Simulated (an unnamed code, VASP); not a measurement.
# Cross-check of SiS2 between VASP and the unnamed code, part 2 of 2

Aim: how closely do two programs agree when they are given the same cell, functional and k mesh? Of the first pair: The structure shown is the start of the unnamed-code relaxation below; VASP solves that cell, so the two are compared at the walk's first step.

VASP 6.6.1 and the unnamed code.

So far: Set-up; the unnamed code: relaxation, PBE with D3(BJ).

### 3. VASP: single point, PBE with D3(BJ), start cell, pair 1

Level of this step: PBE with D3(BJ); plane waves and PAW (Si, S) (VASP).

The same cell, functional, mesh and smearing now go to VASP, with its own data sets.

Lines of VASP's logs that name or quote its potential files are left out.

File INCAR:

```
SYSTEM = SiS2
PREC = Accurate
ENCUT = 400
EDIFF = 1E-06
NELM = 120
ISMEAR = -1
SIGMA = 0.05
LREAL = .FALSE.
ALGO = Normal
GGA = PE
IVDW = 12
NBANDS = 104
LORBIT = 11
LWAVE = .FALSE.
LCHARG = .FALSE.
ISIF = 2
LASPH = .TRUE.
GGA_COMPAT = .FALSE.
EFERMI = MIDGAP
```

File POSCAR:

```
SiS2
1.0
    9.2450530000      0.0000000000      0.0000000000
    0.0000000000      9.2450530000      0.0000000000
    0.0000000000      0.0000000000      9.2450530000
Si S
10 20
Direct
    0.2470709470      0.3542730366      0.2909400303
    0.0394179460      0.2812049861      0.9607670178
    0.9071649454      0.6842739571      0.9318189955
    0.9875000176      0.9745059331      0.6686050367
    0.5995209546      0.4998260151      0.4960920181
    0.2126079753      0.7103859762      0.1686499796
    0.6919430316      0.9053140096      0.4082740250
    0.3178370097      0.9832089659      0.4722539719
    0.7084889616      0.2344229936      0.2021049528
    0.5393739765      0.5302640234      0.9442129753
    0.1906060463      0.9215609689      0.6282750353
    0.8949749666      0.8076309568      0.7626159634
    0.5225829425      0.9763459441      0.5297059952
    0.6768900081      0.6916279442      0.4263089676
    0.2928599760      0.8478469512      0.3055519530
    0.7113180422      0.3386389456      0.3979599684
    0.4146059520      0.4617869687      0.3883200021
    0.5855319596      0.3483839411      0.0599799698
    0.5621539433      0.5020540174      0.7187069669
    0.3630049498      0.6284859589      0.0267829725
    0.8782969660      0.9816059464      0.4831510430
    0.6515979952      0.0282290431      0.2323730324
    0.2224099743      0.2776410260      0.0798470274
    0.9954599503      0.4862090028      0.8970540245
    0.2462659760      0.1787890237      0.4106450228
    0.0003799870      0.1474210045      0.7968070059
    0.7099259463      0.6512429945      0.9987329440
    0.0441600497      0.7858290266      0.0631650246
    0.8981440128      0.2361320157      0.1144489923
    0.1254170203      0.5323219889      0.2706260310
```

File KPOINTS:

```
Automatic mesh
0
Gamma
1 1 1
0 0 0
```

Potentials, in the order of the species: Si and S (PBE family, release 64).

The run is started by

```console
> mpirun -np 4 vasp_gam
```

Numbers of over 12 decimals in the logs are rounded to 6 here.

Output:

```text
[banner, memory and clock lines left out]
running    4 mpi-ranks, on    1 nodes
 distrk:  each k-point on    4 cores,    1 groups
 distr:  one band on    1 cores,    4 groups

 POSCAR found type information on POSCAR SiS
 POSCAR found :  2 types and      30 ions
|                                                                             |
|               ----> ADVICE to this user running VASP <----                  |
|                                                                             |
|     You have a (more or less) 'large supercell' and for larger cells it     |
|     might be more efficient to use real-space projection operators.         |
|     Therefore, try LREAL= Auto in the INCAR file.                           |
|     Mind: For very accurate calculation, you might also keep the            |
|     reciprocal projection scheme (i.e. LREAL=.FALSE.).                      |
|                                                                             |

 LDA part: xc-table for (Slater+PW92), standard interpolation
 POSCAR, INCAR and KPOINTS ok, starting setup
 FFT: planning ... GRIDC
 FFT: planning ... GRID_SOFT
 FFT: planning ... GRID
 WAVECAR not read
 entering main loop
       N       E                     dE             d eps       ncg     rms          rms(c)
DAV:   1     0.125053044025E+04    0.12505E+04   -0.64599E+04   208   0.111E+03
DAV:   2    -0.206222498001E+01   -0.12526E+04   -0.12119E+04   280   0.245E+02
DAV:   3    -0.134745356741E+03   -0.13268E+03   -0.13006E+03   248   0.863E+01
DAV:   4    -0.139724909953E+03   -0.49796E+01   -0.49447E+01   264   0.191E+01
DAV:   5    -0.139882421917E+03   -0.15751E+00   -0.15734E+00   256   0.334E+00    0.427E+01
DAV:   6    -0.134633213759E+03    0.52492E+01   -0.84176E+00   248   0.630E+00    0.281E+01
DAV:   7    -0.133914302152E+03    0.71891E+00   -0.70321E+00   248   0.599E+00    0.719E+00
DAV:   8    -0.133775649902E+03    0.13865E+00   -0.11161E+00   232   0.279E+00    0.352E+00
DAV:   9    -0.133774892733E+03    0.75717E-03   -0.78381E-02   232   0.833E-01    0.179E+00
DAV:  10    -0.133773882006E+03    0.10107E-02   -0.17433E-02   256   0.340E-01    0.595E-01
DAV:  11    -0.133774006253E+03   -0.12425E-03   -0.30361E-03   240   0.156E-01    0.260E-01
DAV:  12    -0.133773979071E+03    0.27182E-04   -0.27949E-04   248   0.478E-02    0.151E-01
DAV:  13    -0.133773946790E+03    0.32281E-04   -0.22405E-04   240   0.411E-02    0.345E-02
DAV:  14    -0.133773931177E+03    0.15612E-04   -0.51283E-05   264   0.190E-02    0.543E-02
DAV:  15    -0.133773927186E+03    0.39912E-05   -0.51416E-06   232   0.663E-03    0.354E-02
DAV:  16    -0.133773917169E+03    0.10018E-04   -0.95013E-06   232   0.880E-03    0.745E-03
DAV:  17    -0.133773910636E+03    0.65329E-05   -0.60285E-06   216   0.697E-03    0.200E-02
DAV:  18    -0.133773910005E+03    0.63089E-06   -0.78244E-07   136   0.278E-03
   1 F= -.14055855E+03 E0= -.14055628E+03  d E =-.454157E-02
```

Hardware: 4 MPI ranks of Intel Xeon 6975P-C (Granite Rapids), shared host.

Parts of OUTCAR (step 3):

```text
ion  position               nearest neighbor table
   1  0.247  0.354  0.291-  25 1.96  30 2.00  17 2.05  23 2.09
   2  0.039  0.281  0.961-  29 1.97  26 1.99  23 2.02  24 2.03
   3  0.907  0.684  0.932-  12 1.94  27 1.95  28 1.99  24 2.03
   4  0.988  0.975  0.669-  12 1.97  11 1.98  21 1.99  26 1.99
   5  0.600  0.500  0.496-  17 2.01  14 2.02  16 2.03  19 2.09
   6  0.213  0.710  0.169-  15 1.94  28 1.97  20 2.06  30 2.06
   7  0.692  0.905  0.408-  21 1.99  14 1.99  22 2.02  13 2.04
   8  0.318  0.983  0.472-  11 1.95  13 1.97  15 2.00  25 2.01
   9  0.708  0.234  0.202-  29 1.93  22 2.00  18 2.03  16 2.05
  10  0.539  0.530  0.944-  27 2.00  20 2.02  18 2.04  19 2.11
  11  0.191  0.922  0.628-   8 1.95   4 1.98
  12  0.895  0.808  0.763-   3 1.94   4 1.97
  13  0.523  0.976  0.530-   8 1.97   7 2.04
  14  0.677  0.692  0.426-   7 1.99   5 2.02
  15  0.293  0.848  0.306-   6 1.94   8 2.00
  16  0.711  0.339  0.398-   5 2.03   9 2.05
  17  0.415  0.462  0.388-   5 2.01   1 2.05
  18  0.586  0.348  0.060-   9 2.03  10 2.04
  19  0.562  0.502  0.719-   5 2.09  10 2.11
  20  0.363  0.628  0.027-  10 2.02   6 2.06
  21  0.878  0.982  0.483-   7 1.99   4 1.99
  22  0.652  0.028  0.232-   9 2.00   7 2.02
  23  0.222  0.278  0.080-   2 2.02   1 2.09
  24  0.995  0.486  0.897-   2 2.03   3 2.03
  25  0.246  0.179  0.411-   1 1.96   8 2.01
  26  0.000  0.147  0.797-   2 1.99   4 1.99
  27  0.710  0.651  0.999-   3 1.95  10 2.00
  28  0.044  0.786  0.063-   6 1.97   3 1.99
  29  0.898  0.236  0.114-   9 1.93   2 1.97
  30  0.125  0.532  0.271-   1 2.00   6 2.06

  LATTYP: Found a simple cubic cell.
 ALAT       =     9.2450530000

 Subroutine GETGRP returns: Found  1 space group operations
 (whereof  1 operations were pure point group operations)

The static configuration has the point symmetry C_1 .

 Found      1 irreducible k-points:

   k-points           NKPTS =      1   k-points in BZ     NKDIM =      1   number of bands    NBANDS=    104

   dimension x,y,z NGX =    60 NGY =   60 NGZ =   60
   dimension x,y,z NGXF=   120 NGYF=  120 NGZF=  120

   ENCUT  =  400.0 eV  29.40 Ry    5.42 a.u.  15.08 15.08 15.08*2*pi/ulx,y,z

   NELECT =     160.0000    total number of electrons

 k-points in reciprocal lattice and weights: Automatic mesh
   0.00000000  0.00000000  0.00000000       1.000

 average (electrostatic) potential at core
       1 -88.4075       2 -88.3763       3 -88.1954       4 -88.5244       5 -88.7219
       6 -88.4182       7 -88.6401       8 -88.3987       9 -88.2982      10 -88.8133
      11 -89.3515      12 -89.3669      13 -89.1274      14 -89.3628      15 -89.1990
      16 -88.9269      17 -88.7441      18 -88.8837      19 -89.2057      20 -89.2234
      21 -89.6099      22 -89.4064      23 -88.9431      24 -88.6055      25 -89.1441
      26 -89.3628      27 -89.0933      28 -89.3412      29 -88.8884      30 -88.9783

 E-fermi :   2.1693

 k-point     1 :       0.0000    0.0000    0.0000
  band No.  band energies     occupation
    ...
     76       1.2854      2.00000
     77       1.3584      2.00000
     78       1.5118      2.00000
     79       1.8029      1.99869
     80       1.8717      1.99481
     81       2.4555      0.00651
     82       3.3853      0.00000
     83       3.9463      0.00000
     84       4.0900      0.00000
     85       4.2400      0.00000
    ...

 Edisp (eV)   -6.78464

  Total      69.93888    62.56584    56.67011     2.07084    -3.39979    -0.70318
  in kB     141.80809   126.85851   114.90433     4.19883    -6.89342    -1.42576
  external pressure =      127.86 kB  Pullay stress =        0.00 kB

  energy-cutoff  :      400.00
  volume of cell :      790.18
      direct lattice vectors                 reciprocal lattice vectors
     9.245053000  0.000000000  0.000000000     0.108165956  0.000000000  0.000000000
     0.000000000  9.245053000  0.000000000     0.000000000  0.108165956  0.000000000
     0.000000000  0.000000000  9.245053000     0.000000000  0.000000000  0.108165956

 POSITION                                       TOTAL-FORCE (eV/Angst)
 -----------------------------------------------------------------------------------
      2.28418      3.27527      2.68976         0.975714      0.270200     -1.266271
      0.36442      2.59976      8.88234         0.054201      1.814739      0.193000
      8.38679      6.32615      8.61472         1.406917     -2.725846      0.651208
      9.12949      9.00936      6.18129         0.284202      0.460546      0.645723
      5.54260      4.62092      4.58640        -0.866008     -0.588182      0.695251
      1.96557      6.56756      1.55918         0.602824     -2.634213      0.337773
      6.39705      8.36968      3.77451        -1.382666     -0.018081      0.775408
      2.93842      9.08982      4.36601         0.272602      0.893661     -1.711348
      6.55002      2.16725      1.86847        -1.377857      2.012184      0.647802
      4.98654      4.90232      8.72930         0.317454     -0.781934     -0.655294
      1.76216      8.51988      5.80844         1.528816     -2.609288      3.065094
      8.27409      7.46659      7.05043        -2.690944     -0.737362     -2.384832
      4.83131      9.02637      4.89716         0.393221      1.129164      3.735340
      6.25788      6.39414      3.94125         1.738350     -0.619689     -1.273017
      2.70751      7.83839      2.82484         1.598035      0.102767     -1.119289
      6.57617      3.13073      3.67916         2.840733     -1.415074      1.830327
      3.83305      4.26925      3.59004        -1.061817      2.045428     -0.166071
      5.41327      3.22083      0.55452        -1.525671     -1.204354     -1.080200
      5.19714      4.64152      6.64448        -0.621935     -0.391182     -0.245453
      3.35600      5.81039      0.24761        -0.237225      0.303266     -1.528263
      8.11990      9.07500      4.46676         1.621018      2.005912     -2.157344
      6.02406      0.26098      2.14830        -1.386710     -2.122945     -3.121210
      2.05619      2.56681      0.73819         2.846007     -1.728662     -1.479804
      9.20308      4.49503      8.29331         1.029602     -0.126298     -2.236888
      2.27674      1.65291      3.79643        -1.865271      0.013349      1.777417
      0.00351      1.36291      7.36652        -0.518238      1.161723     -0.978698
      6.56330      6.02078      9.23334        -1.102941      2.539785      2.807801
      0.40826      7.26503      0.58396        -0.868928      4.172387      0.815208
      8.30339      2.18305      1.05809         1.624546     -1.792593      2.333881
      1.15949      4.92135      2.50195        -3.628030      0.570592      1.092750
 -----------------------------------------------------------------------------------
    total drift:                               -0.000530     -0.000422      0.000185

  FREE ENERGIE OF THE ION-ELECTRON SYSTEM (eV)
  ---------------------------------------------------
  free  energy   TOTEN  =      -140.5585548769 eV

  energy  without entropy=     -140.5540133102  energy(sigma->0) =     -140.55628409

 total charge
# of ion       s       p       d       tot
------------------------------------------
    1        0.713   0.926   0.000   1.639
    2        0.708   0.940   0.000   1.648
    3        0.720   0.997   0.000   1.718
    4        0.720   0.989   0.000   1.708
    5        0.694   0.892   0.000   1.586
    6        0.712   0.952   0.000   1.664
    7        0.713   0.957   0.000   1.670
    8        0.717   0.986   0.000   1.703
    9        0.710   0.953   0.000   1.663
   10        0.690   0.886   0.000   1.575
   11        1.331   2.614   0.000   3.946
   12        1.327   2.630   0.000   3.957
   13        1.323   2.591   0.000   3.913
   14        1.299   2.609   0.000   3.908
   15        1.304   2.648   0.000   3.953
   16        1.313   2.562   0.000   3.876
   17        1.317   2.583   0.000   3.900
   18        1.299   2.592   0.000   3.891
   19        1.289   2.529   0.000   3.819
   20        1.296   2.580   0.000   3.876
   21        1.325   2.589   0.000   3.913
   22        1.325   2.567   0.000   3.893
   23        1.324   2.533   0.000   3.858
   24        1.299   2.605   0.000   3.905
   25        1.307   2.629   0.000   3.936
   26        1.299   2.624   0.000   3.924
   27        1.319   2.623   0.000   3.941
   28        1.329   2.598   0.000   3.926
   29        1.316   2.655   0.000   3.971
   30        1.335   2.536   0.000   3.871
--------------------------------------------------
tot         33.376  61.374   0.000  94.750
```

The run ends at a pressure of 12.79 GPa, with forces up to 4.3 eV/Å.

### 4. Differences

Known differences besides the potentials themselves: the cutoff is 420 eV in the unnamed code and 400 eV in VASP. Total energies have different zeros and are not compared.

Forces on 8 of the 30 atoms, those with the largest forces and the largest differences (eV/Å; atoms numbered as in POSCAR):

```csv
atom,"unnamed code x, y, z","VASP x, y, z"
Si10,"0.286, -0.798, -0.689","0.317, -0.782, -0.655"
S11,"1.537, -2.642, 3.105","1.529, -2.609, 3.065"
S12,"-2.713, -0.737, -2.412","-2.691, -0.737, -2.385"
S13,"0.417, 1.137, 3.766","0.393, 1.129, 3.735"
S22,"-1.405, -2.142, -3.141","-1.387, -2.123, -3.121"
S27,"-1.124, 2.550, 2.833","-1.103, 2.540, 2.808"
S28,"-0.884, 4.211, 0.816","-0.869, 4.172, 0.815"
S30,"-3.661, 0.589, 1.097","-3.628, 0.571, 1.093"
```

The forces differ by 17 meV/Å r.m.s., which is 1.0 % of the r.m.s. force of 1.629 eV/Å (both taken over all components).

### 5. The unnamed code: relaxation, PBE with D3(BJ)

This run makes the geometry at which the two programs are then compared. The cell compared in this pair holds 669.44 Å³, against 790.18 Å³ for the pair before.

The structure compared here is the end of the unnamed-code relaxation.

This is the run of step 2 again, met here at its other cell.

### 6. VASP: single point, PBE with D3(BJ), relaxed cell, pair 2

The same cell, functional, mesh and smearing now go to VASP, with its own data sets.

Edit INCAR of step 3 so:

```diff
@@ -2,3 +2,3 @@
 PREC = Accurate
-ENCUT = 400
+ENCUT = 500
 EDIFF = 1E-06
```

File POSCAR:

```
SiS2
1.0
    8.9350553948     -0.0334216681     -0.2325597852
   -0.0334216681      8.8201583715     -0.0391233506
   -0.2325597852     -0.0391233506      8.5008867608
Si S
10 20
Direct
    0.2530660204      0.3287266273      0.2478556409
    0.0151092861      0.3000460532      0.9487103537
    0.9069284894      0.7095118202      0.9709123050
    0.9768822078      0.9830228743      0.6802875621
    0.5979602498      0.4927663354      0.4816809434
    0.2336739679      0.6801316061      0.1807221921
    0.6678455932      0.9191331065      0.4311650826
    0.3190511031      0.9843901226      0.5099570126
    0.7078103618      0.2279790141      0.1952062750
    0.5532845213      0.5229948229      0.9391317770
    0.2023777745      0.9031375104      0.7109201958
    0.8110116482      0.8768716513      0.8183146635
    0.5414353535      0.0162854219      0.6159069424
    0.7389537370      0.6842147475      0.4553089593
    0.3670999997      0.7846738602      0.3732369612
    0.7567404362      0.3210808165      0.4298752841
    0.4576885126      0.4655312766      0.2665711446
    0.6201365649      0.2901105902      0.9613565475
    0.4728153508      0.4908988097      0.6872674563
    0.3371790026      0.6376998919      0.9599538787
    0.9081976144      0.9720875861      0.4354546579
    0.5837202169      0.0193256138      0.2086369391
    0.2475889250      0.2446971719      0.0094523007
    0.9769232699      0.5221758679      0.8392241719
    0.2165054639      0.1986267663      0.4532251670
    0.9599164506      0.2203882501      0.7153447829
    0.7068855205      0.6584714911      0.0886085824
    0.0720534260      0.8444773020      0.1033632223
    0.9365484863      0.1813371371      0.1469913949
    0.0921234455      0.5066698549      0.2701346031
```

KPOINTS is that of step 3.

The run is started by

```console
> mpirun -np 4 vasp_gam
```

Output:

```text
[banner, memory and clock lines left out]
running    4 mpi-ranks, on    1 nodes
[...]
[... a notice as in an earlier step ...]

 LDA part: xc-table for (Slater+PW92), standard interpolation
 POSCAR, INCAR and KPOINTS ok, starting setup
[...]
entering main loop
       N       E                     dE             d eps       ncg     rms          rms(c)
DAV:   1     0.125092547498E+04    0.12509E+04   -0.75083E+04   208   0.135E+03
DAV:   2    -0.111712638044E+02   -0.12621E+04   -0.12117E+04   272   0.258E+02
DAV:   3    -0.149786025983E+03   -0.13861E+03   -0.13674E+03   256   0.883E+01
DAV:   4    -0.154485587810E+03   -0.46996E+01   -0.46574E+01   264   0.189E+01
[...]
DAV:  15    -0.150829762419E+03   -0.17629E-04   -0.36475E-05   232   0.179E-02    0.302E-02
DAV:  16    -0.150829764086E+03   -0.16671E-05   -0.56775E-06   248   0.625E-03    0.210E-02
DAV:  17    -0.150829764336E+03   -0.24935E-06   -0.72289E-07   128   0.227E-03
   1 F= -.15892443E+03 E0= -.15892443E+03  d E =-.636312E-10
```

OUTCAR, selected parts (step 6):

```text
 Edisp (eV)   -8.09466

  Total      -0.97866    -0.98006    -1.09513     0.02605    -0.03603     0.06063
  in kB      -2.34223    -2.34559    -2.62097     0.06234    -0.08623     0.14510
  external pressure =       -2.44 kB  Pullay stress =        0.00 kB

 POSITION                                       TOTAL-FORCE (eV/Angst)
 -----------------------------------------------------------------------------------
      2.19253      2.88127      2.03528        -0.003434      0.008124     -0.000935
     -0.09566      2.60883      8.04963         0.000988     -0.008539     -0.012632
      7.85395      6.18971      8.01494        -0.011666      0.010808     -0.007837
      8.53743      8.61115      5.51740        -0.000885      0.011847     -0.011791
      5.21432      4.30745      3.93637         0.008030     -0.010244     -0.000873
      2.02313      5.98399      1.45535        -0.014840      0.011033      0.005732
      5.83625      8.06771      3.47401         0.019808      0.017647     -0.004564
      2.69924      8.65186      4.22238         0.006228     -0.001490      0.003907
      6.27131      1.97952      1.48590         0.001713     -0.017444      0.000129
      4.70774      4.55766      7.83432         0.005918     -0.008738     -0.003206
      1.61274      7.93124      5.96105        -0.012816      0.020123     -0.015342
      7.02682      7.67503      6.73349         0.033588     -0.008857      0.001055
      4.69398      0.10145      5.10920        -0.014287     -0.017376     -0.031254
      6.47384      5.99237      3.67191        -0.037745      0.007709      0.005353
[...]
-----------------------------------------------------------------------------------
    total drift:                                0.000166      0.000577      0.000033

  FREE ENERGIE OF THE ION-ELECTRON SYSTEM (eV)
  ---------------------------------------------------
  free  energy   TOTEN  =      -158.9244290234 eV

  energy  without entropy=     -158.9244290233  energy(sigma->0) =     -158.92442902

[... 1 part as in an earlier step ...]

[... 2 further parts left out ...]
[key lines of the parts left out:]
E-fermi :   4.3145
```

The run ends at a pressure of -0.24 GPa, with forces up to 0.054 eV/Å.

### 7. Differences

What differs besides the data sets and the points named for the pairs above, as far as they apply: the cutoff is 420 eV in the unnamed code and 500 eV in VASP; the unnamed code's pressure holds a Pulay correction, VASP's none. Total energies have different zeros and are not compared.

The two programs side by side:

```csv
quantity,unnamed code,VASP,difference
pressure (GPa),-0.01,-0.24,+0.24
gap on the k mesh (eV),2.513,2.529,-0.016
```

The largest component of a force difference here is 39 meV/Å. A gap on the mesh is an upper bound, since the band edges may lie between its points.

### 8. Summary of results

```yaml
r_m_s_force_difference_single_point_pbe_with_d3_bj_start_cell_pair_1: 1.0 % of the r.m.s. force
r_m_s_force_difference_single_point_pbe_with_d3_bj_relaxed_cell_pair_2: 16 meV/Å
```

In words: The r.m.s. force difference is 16 meV/Å (single point, PBE with D3(BJ), relaxed cell, pair 2), beyond the 12 meV/Å picked in this series as the mark of a large difference. What causes the difference of the single point, PBE with D3(BJ), relaxed cell, pair 2 pair stays open here. How closely two codes agree says nothing of how well the functional describes the real material.

[Lines on the potential files, build, host, timing and source positions are cut from VASP's logs without a mark.]

[Logs are printed without paths, hosts, clocks, repeated set-up lines and the standing remarks that a program may print on its own settings, such as how far it seeks lower states.]

[Hosts, paths, dates, database ids (printed as entryN), source tags and the programs' standing remarks are cut or masked in the printed files.]

[VASP runs that did not converge can be left out without a line of their own.]
